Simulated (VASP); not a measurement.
SrZrO3 in VASP 6.6.1, single-point calculation

INCAR

```
LREAL = .FALSE.
LASPH = .TRUE.
LCHARG = .FALSE.
GGA = PE
EDIFF = 1E-7
ISMEAR = -1
ENCUT = 520
SIGMA = 0.02
LWAVE = .FALSE.
NSW = 0
PREC = Accurate
LMAXMIX = 4
ISIF = 2
NELM = 120
NBANDS = 28
IBRION = -1
```

KPOINTS

```
KPOINTS created by Atomic Simulation Environment
0
Gamma
6 6 6
0 0 0
```

POSCAR

```
Sr Zr O
 1.0000000000000000
     3.9817608911000000    0.0000000000000000    0.0000000000000000
     0.0000000000000000    3.9817608911000000    0.0000000000000000
     0.0000000000000000    0.0000000000000000    4.2333288221999998
 Sr  Zr  O
   1   1   3
Cartesian
  0.0000000000000000  0.0000000000000000  0.0000000000000000
  1.9908804455500000  1.9908804455500000  2.1166644110999999
  1.9908804455500000  1.9908804455500000  0.0000000000000000
  1.9908804455500000  0.0000000000000000  2.1166644110999999
  0.0000000000000000  1.9908804455500000  2.1166644110999999
```

The recommended PBE PAW datasets give the neutral cell 40 valence electrons.

Command

```
mpirun -np 1 vasp_std
```

Question: Predict the outcome of this run.

Answer: It converged. Results: gap between bands v and c on the k mesh 3.32 eV; least direct gap on the k mesh 3.49 eV; pressure 15.9 GPa. Band v is the last that the valence electrons fill when counted band by band, and c is the next.

OSZICAR

```
N       E                     dE             d eps       ncg     rms          rms(c)
DAV:   1     0.307293337003E+03    0.30729E+03   -0.22614E+04  2240   0.144E+03
DAV:   2    -0.275651429832E+02   -0.33486E+03   -0.32581E+03  2736   0.362E+02
DAV:   3    -0.476871284522E+02   -0.20122E+02   -0.20047E+02  3548   0.810E+01
DAV:   4    -0.482130673810E+02   -0.52594E+00   -0.52522E+00  3224   0.107E+01
DAV:   5    -0.482190017216E+02   -0.59343E-02   -0.59333E-02  3160   0.109E+00    0.382E+01
DAV:   6    -0.409438234912E+02    0.72752E+01   -0.35501E+01  2776   0.367E+01    0.190E+01
DAV:   7    -0.409420763594E+02    0.17471E-02   -0.22677E+00  3052   0.838E+00    0.119E+01
DAV:   8    -0.409401488079E+02    0.19276E-02   -0.26504E-01  2620   0.397E+00    0.103E+00
DAV:   9    -0.409336125319E+02    0.65363E-02   -0.63064E-02  3012   0.143E+00    0.606E-01
DAV:  10    -0.409344691484E+02   -0.85662E-03   -0.75371E-03  3252   0.637E-01    0.233E-01
DAV:  11    -0.409345935137E+02   -0.12437E-03   -0.38035E-04  2924   0.143E-01    0.562E-02
DAV:  12    -0.409346390182E+02   -0.45504E-04   -0.71835E-05  2944   0.616E-02    0.175E-02
DAV:  13    -0.409346404970E+02   -0.14789E-05   -0.58233E-06  3268   0.161E-02    0.103E-02
DAV:  14    -0.409346408304E+02   -0.33337E-06   -0.13506E-06  2884   0.944E-03    0.570E-03
DAV:  15    -0.409346403978E+02    0.43263E-06   -0.48510E-07  2732   0.484E-03    0.121E-03
DAV:  16    -0.409346403871E+02    0.10672E-07   -0.48840E-08  1568   0.162E-03
   1 F= -.40934640E+02 E0= -.40934640E+02  d E =-.129526E-10
```

On sound settings PBE gives a gap of 3.32 eV on its mesh and a pressure of 15.9 GPa for the intended cell.

The VASP run behind this (5 atoms in its input) took 56 s on one MPI rank of Intel Xeon Platinum 8488C. The host was shared with other jobs, which can slow a run.
